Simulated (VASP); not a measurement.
# SbP in VASP: a series of runs

One slab, SbP, is run at these levels: PBE+D3(BJ); tasks: single point.

Program: VASP 6.6.1. These are calculated values, not measurements. Logs are shortened: lines on timing, memory, paths and dates and some standing lists are left out, and cuts for length are marked.

### Step 1. The slab as given

The cell holds a slab with vacuum, 2 atoms: a = 3.918 Å, b = 3.918 Å, c = 28.000 Å, α = 90.00°, β = 90.00°, γ = 120.00°.

The cell was built by a generator and needn't be a form met in nature.

### Step 2. Single point, PBE+D3(BJ)

INCAR

```
SYSTEM = SbP
ALGO = Normal
DIPOL = 0.5 0.5 0.500
EDIFF = 1E-7
ENCUT = 520
GGA = PE
IDIPOL = 3
ISIF = 2
ISMEAR = 0
IVDW = 12
LASPH = .TRUE.
LCHARG = .FALSE.
LDIPOL = .TRUE.
LREAL = .FALSE.
LWAVE = .FALSE.
NBANDS = 12
NELM = 60
PREC = Accurate
SIGMA = 0.02
```

KPOINTS

```
k-points
0
G
  9 9 1
  0 0 0
```

POSCAR

```
SbP
1.0
    3.9180000000      0.0000000000      0.0000000000
   -1.9590000000      3.3930875320      0.0000000000
    0.0000000000      0.0000000000     28.0000000000
P Sb
1 1
Direct
    0.3333333333      0.6666666667      0.5386428571
    0.6666666667      0.3333333333      0.4613571429
```

Potentials or basis: VASP PAW PBE potentials, release 64 (P, Sb).

Launch:

```
$ cat potpaw_PBE.64/P/POTCAR potpaw_PBE.64/Sb/POTCAR > POTCAR
$ mpirun -np 1 vasp_std > vasp.out
```

OUTCAR:

```text
SYSTEM = SbP
   EDIFF = 1E-7
   ENCUT = 520
   GGA = PE
   ISIF = 2
   ISMEAR = 0
   IVDW = 12
   LASPH = .TRUE.
   LREAL = .FALSE.
   NELM = 60
   PREC = Accurate
 IVDW          = 12

 ion  position               nearest neighbor table
   1  0.333  0.667  0.539-   2 3.13   2 3.13   2 3.13
   2  0.667  0.333  0.461-   1 3.13   1 3.13   1 3.13

  LATTYP: Found a hexagonal cell.
 ALAT       =     3.9180000000
 C/A-ratio  =     7.1465033180

  Lattice vectors:

 A1 = (   3.9180000000,   0.0000000000,   0.0000000000)
 A2 = (  -1.9590000000,   3.3930875320,   0.0000000000)
 A3 = (   0.0000000000,   0.0000000000,  28.0000000000)

Analysis of symmetry for initial positions (statically):
=====================================================================
 Subroutine PRICEL returns:
 Original cell was already a primitive cell.

 Routine SETGRP: Setting up the symmetry group for a
 hexagonal supercell.

 Subroutine GETGRP returns: Found  6 space group operations
 (whereof  6 operations were pure point group operations)
 out of a pool of 24 trial point group operations.

The static configuration has the point symmetry C_3v.

Analysis of symmetry for dynamics (positions and initial velocities):
=====================================================================
 Subroutine PRICEL returns:
 Original cell was already a primitive cell.

 Routine SETGRP: Setting up the symmetry group for a
 hexagonal supercell.

 Subroutine GETGRP returns: Found  6 space group operations
 (whereof  6 operations were pure point group operations)
 out of a pool of 24 trial point group operations.

The dynamic configuration has the point symmetry C_3v.

 Subroutine INISYM returns: Found  6 space group operations
 (whereof  6 operations are pure point group operations),
 and found     1 'primitive' translations

----------------------------------------------------------------------------------------

                                     Primitive cell

  volume of cell :     372.2353

  direct lattice vectors                    reciprocal lattice vectors
     3.918000000  0.000000000  0.000000000     0.255232261  0.147358415  0.000000000
    -1.959000000  3.393087532  0.000000000     0.000000000  0.294716830  0.000000000
     0.000000000  0.000000000 28.000000000     0.000000000  0.000000000  0.035714286

  length of vectors
     3.918000000  3.918000000 28.000000000     0.294716830  0.294716830  0.035714286

  position of ions in fractional coordinates (direct lattice)
     0.333333333  0.666666667  0.538642857
     0.666666667  0.333333333  0.461357143

  ion indices of the primitive-cell ions
   primitive index   ion index
                 1           1
[... 82 lines left out ...]
  Fermi-wavevector in a.u.,A,eV,Ry     =   0.490308  0.926548  3.270867  0.240402
  Thomas-Fermi vector in A             =   1.493098
   LORBIT       =      0    0 simple, 1 ext, 2 COOP (PROOUT), +10 PAW based schemes
   GGA     = PE    functional components
   LHFCALC =     F    Hartree Fock is set to
   AEXX    =    0.0000 exact exchange contribution
   IVDW    =    12    specifies the selected vdW correction
   LEPSILON=     F    determine dielectric tensor
   LRPA    =     F    only Hartree local field effects (RPA)
 non-spin polarized calculation
 Gauss-broadening in eV      SIGMA  =   0.02
  energy-cutoff  :      520.00
  volume of cell :      372.24
 maximum number of plane-waves:     10095
 NGX is ok and might be reduce to    30
   NGX = 15   NGY = 15   NGZ =105

 dipolmoment           0.000000      0.000000     -0.000004 electrons x Angstroem

 number of electron      10.0000001 magnetization

 dipolmoment           0.000000      0.000000      0.070890 electrons x Angstroem

 Free energy of the ion-electron system (eV)
  ---------------------------------------------------
  ext. energy  EPLUGINS =         0.00000000
  ---------------------------------------------------
  free energy    TOTEN  =        -7.06260671 eV

  energy without entropy =       -7.06260638  energy(sigma->0) =       -7.06260654

 E-fermi :  -2.7973     XC(G=0):  -1.9759

 val. band max:       -2.8558249988   @ k =   0.3333  -0.0000   0.0000
 cond. band min:      -2.7366541145   @ k =   0.3333   0.2222   0.0000
 fundamental gap:      0.1191708843
 Fermi energy:        -2.7973461129

 k-point     1 :       0.0000    0.0000    0.0000
  band No.  band energies     occupation
      1     -13.6724      2.00000
      2     -11.1916      2.00000
      3      -4.9696      2.00000
      4      -2.4657      0.00000
      5      -2.4657      0.00000
      6      -1.7516      0.00000
      7      -0.5852      0.00000
      8      -0.5852      0.00000
      9       0.6777      0.00000
     10       1.3215      0.00000
     11       1.6315      0.00000
     12       2.0537      0.00000
[... 151 lines left out ...]
 k-point    12 :       0.3333    0.3333    0.0000
  band No.  band energies     occupation
      1     -11.8174      2.00000
      2     -11.1632      2.00000
      3      -5.6846      2.00000
      4      -5.3585      2.00000
      5      -4.9763      2.00000
      6      -3.0263      2.00000
      7      -1.8074      0.00000
      8      -1.1604      0.00000
      9       3.0752      0.00000
     10       3.8931      0.00000
     11       4.5458      0.00000
     12       4.8425      0.00000

------------------------ aborting loop because EDIFF is reached ----------------------------------------

 vacuum level on the upper side and lower side of the slab       (xc-potential included)         0.464        -0.483

 Edisp (eV)   -0.40888

 E8    (eV) :    -0.1880

  FORCE on cell =-STRESS in cart. coord.  units (eV):
  Direction    XX          YY          ZZ          XY          YZ          ZX
  --------------------------------------------------------------------------------------
  -------------------------------------------------------------------------------------
  Total      -3.71365    -3.71365    -7.68260    -0.00000    -0.00000     0.00000
  in kB     -15.98433   -15.98433   -33.06750    -0.00000    -0.00000     0.00000
  external pressure =      -21.68 kB  Pullay stress =        0.00 kB

 VOLUME and BASIS-vectors are now :
 -----------------------------------------------------------------------------
  energy-cutoff  :      520.00
  volume of cell :      372.24
      direct lattice vectors                 reciprocal lattice vectors
     3.918000000  0.000000000  0.000000000     0.255232261  0.147358415  0.000000000
    -1.959000000  3.393087532  0.000000000     0.000000000  0.294716830  0.000000000
     0.000000000  0.000000000 28.000000000     0.000000000  0.000000000  0.035714286

 POSITION                                       TOTAL-FORCE (eV/Angst)
 -----------------------------------------------------------------------------------
     -0.00000      2.26206     15.08200         0.000000      0.000000     -3.548656
      1.95900      1.13103     12.91800        -0.000000     -0.000000      3.548656
 -----------------------------------------------------------------------------------
    total drift:                               -0.000000     -0.000000      0.000154

  FREE ENERGIE OF THE ION-ELECTRON SYSTEM (eV)
  ---------------------------------------------------
  free  energy   TOTEN  =        -7.4714861939 eV

  energy  without entropy=       -7.4714858647  energy(sigma->0) =       -7.47148603

 vacuum level on the upper side and lower side of the slab         1.915         0.949
```

OSZICAR:

```text
N       E                     dE             d eps       ncg     rms          rms(c)
DAV:   1     0.546919353265E+02    0.54692E+02   -0.26464E+03   288   0.519E+02
DAV:   2    -0.181067922978E+01   -0.56503E+02   -0.51596E+02   508   0.794E+01
DAV:   3    -0.727863518823E+01   -0.54680E+01   -0.53975E+01   408   0.329E+01
[... 18 lines left out ...]
DAV:  22    -0.706260512465E+01   -0.66891E-05   -0.27856E-07   324   0.153E-03    0.531E-04
DAV:  23    -0.706260558756E+01   -0.46291E-06   -0.76733E-09   360   0.370E-04    0.415E-04
DAV:  24    -0.706260643154E+01   -0.84398E-06   -0.18906E-08   320   0.438E-04    0.590E-05
DAV:  25    -0.706260661697E+01   -0.18542E-06   -0.25395E-09   332   0.179E-04    0.812E-05
DAV:  26    -0.706260670510E+01   -0.88138E-07   -0.10562E-09   276   0.964E-05
   1 F= -.74714862E+01 E0= -.74714860E+01  d E =-.329287E-06
```

It took 61 s on 1 thread of AMD EPYC 9R45 (Zen 5), shared host; peak memory 0.43 GiB.

Results:

```yaml
Free_energy: -7.4715 eV
Largest_force: 3.549 eV/Å
Band_gap_on_the_k_mesh: none (metal or under the smearing width)
Dispersion_energy_per_atom: -0.204 eV
```

Forces on the atoms (eV/Å):
```
P    0.000  0.000 -3.549
Sb   0.000  0.000  3.549
```

Spin-orbit coupling is left out, which matters for the levels of Sb.

### Step 3. Single point, PBE+D3(BJ)

This run uses another cell than the first one, of 153.75 Å³/atom, 0.826 times its volume.

INCAR

```
PREC = Accurate
ENCUT = 520
EDIFF = 1E-6
ISMEAR = 0
SIGMA = 0.02
LREAL = F
LASPH = T
NELM = 80
ALGO = Normal
ISIF = 2
LWAVE = F
LCHARG = F
LDIPOL = T
IDIPOL = 3
DIPOL = 0.5 0.5 0.500
GGA = PE
IVDW = 12
NBANDS = 12
```

KPOINTS

```
regular mesh
0
Gamma
  9 9 1
```

POSCAR

```
SbP
1.0
    3.5610000000      0.0000000000      0.0000000000
   -1.7805000000      3.0839164629      0.0000000000
    0.0000000000      0.0000000000     28.0000000000
P Sb
1 1
Direct
    0.3333333333      0.6666666667      0.5110357143
    0.6666666667      0.3333333333      0.4889642857
```

Potentials or basis: VASP PAW PBE potentials, release 64 (P, Sb).

Launch:

```
$ cat potpaw_PBE.64/P/POTCAR potpaw_PBE.64/Sb/POTCAR > POTCAR
$ mpirun -np 1 vasp_std > vasp.out
```

It took 51 s on 1 thread of AMD EPYC 9R45 (Zen 5), shared host; peak memory 0.39 GiB.

Results (log left out):

```yaml
Free_energy: -4.9997 eV
Largest_force: 7.438 eV/Å
Band_gap_on_the_k_mesh: none (metal or under the smearing width)
Dispersion_energy_per_atom: -0.250 eV
```

Forces in eV/Å, atoms in the order of the input:
```
P    0.000  0.000  7.438
Sb   0.000  0.000 -7.438
```

Levels at points of the mesh, in eV from the Fermi level:
```
           k point  band 2  band 3  band 4  band 5  band 6  band 7  band 8  band 9
(0.00, 0.00, 0.00)   -6.63   -3.96   -3.96   -0.35    0.77    1.34    1.34    3.41
```
